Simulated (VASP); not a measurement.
OSZICAR of a VASP run on PbO₂ (rutile):

### OSZICAR
```
       N       E                     dE             d eps       ncg     rms          rms(c)
DAV:   1     0.706261916668E+03    0.70626E+03   -0.26386E+04  1488   0.204E+03
DAV:   2     0.701227217385E+02   -0.63614E+03   -0.61302E+03  1649   0.554E+02
DAV:   3    -0.210508372050E+02   -0.91174E+02   -0.89620E+02  1892   0.230E+02
DAV:   4    -0.250230255057E+02   -0.39722E+01   -0.39599E+01  1855   0.516E+01
DAV:   5    -0.251680054474E+02   -0.14498E+00   -0.14495E+00  1946   0.938E+00    0.139E+01
DAV:   6    -0.195308121852E+02    0.56372E+01   -0.25695E+01  2285   0.569E+01    0.451E+00
DAV:   7    -0.195448278248E+02   -0.14016E-01   -0.17555E+00  1686   0.106E+01    0.273E+00
DAV:   8    -0.195361973761E+02    0.86304E-02   -0.51465E-01  2336   0.709E+00    0.124E+00
DAV:   9    -0.195043612920E+02    0.31836E-01   -0.13179E-01  2419   0.454E+00    0.135E-01
DAV:  10    -0.195059894845E+02   -0.16282E-02   -0.11082E-02  1670   0.611E-01    0.991E-02
DAV:  11    -0.195059810349E+02    0.84496E-05   -0.30213E-04  2266   0.159E-01    0.408E-02
DAV:  12    -0.195059687308E+02    0.12304E-04   -0.39654E-05  2248   0.495E-02    0.176E-02
DAV:  13    -0.195059636677E+02    0.50630E-05   -0.23654E-05  1904   0.556E-02    0.283E-03
DAV:  14    -0.195059642856E+02   -0.61788E-06   -0.30298E-06  1628   0.142E-02
   1 F= -.19505964E+02 E0= -.19505945E+02  d E =-.195060E+02
       N       E                     dE             d eps       ncg     rms          rms(c)
DAV:   1    -0.200510516043E+02   -0.54509E+00   -0.19014E+01  1862   0.695E+01    0.463E+00
DAV:   2    -0.195891952679E+02    0.46186E+00   -0.14188E+00  1937   0.151E+01    0.145E+00
DAV:   3    -0.195131573248E+02    0.76038E-01   -0.19160E-01  1964   0.104E+01    0.370E-01
DAV:   4    -0.195097506145E+02    0.34067E-02   -0.34202E-02  2373   0.288E+00    0.109E-01
DAV:   5    -0.195098877805E+02   -0.13717E-03   -0.41769E-03  1932   0.655E-01    0.496E-02
DAV:   6    -0.195098091294E+02    0.78651E-04   -0.31623E-04  2069   0.405E-01    0.149E-02
DAV:   7    -0.195098026915E+02    0.64379E-05   -0.74059E-05  2245   0.840E-02    0.297E-03
DAV:   8    -0.195098028675E+02   -0.17596E-06   -0.23666E-06  1503   0.129E-02
   2 F= -.19509803E+02 E0= -.19509774E+02  d E =-.383858E-02
       N       E                     dE             d eps       ncg     rms          rms(c)
DAV:   1    -0.196428554906E+02   -0.13305E+00   -0.40685E+00  1869   0.309E+01    0.220E+00
DAV:   2    -0.195381044803E+02    0.10475E+00   -0.31538E-01  1936   0.704E+00    0.689E-01
DAV:   3    -0.195218487261E+02    0.16256E-01   -0.44360E-02  2002   0.474E+00    0.167E-01
DAV:   4    -0.195212593716E+02    0.58935E-03   -0.69739E-03  2366   0.128E+00    0.509E-02
DAV:   5    -0.195213364756E+02   -0.77104E-04   -0.77860E-04  1898   0.272E-01    0.181E-02
DAV:   6    -0.195213268184E+02    0.96572E-05   -0.64916E-05  2014   0.195E-01    0.675E-03
DAV:   7    -0.195213229251E+02    0.38933E-05   -0.14050E-05  1847   0.308E-02    0.131E-03
DAV:   8    -0.195213230507E+02   -0.12560E-06   -0.33778E-07   912   0.586E-03
   3 F= -.19521323E+02 E0= -.19521299E+02  d E =-.153588E-01
```

Task: Which electronic solver shows in the log?

Result: It is blocked Davidson (ALGO = Normal, or the opening steps of other solvers). The INCAR had ALGO = Normal.

Task: Can the final energy be trusted as converged?

Result: The calculation finished and met its thresholds. It stopped with EDIFF = 1E-6, NELM = 100, NSW = 60 and EDIFFG = -0.02 after 3 ionic steps (optB86b-vdW, plane waves, VASP's PBE PAW potentials (set 64)).

The compound is PbO2 in the rutile structure. This run relaxes it. Symmetry was kept, so distortions that lower it aren't found. The cell grows from 85.2 to 86.9 Å³ on the plane-wave set of the starting cell, so a fresh run at the final cell can shift the energy slightly.
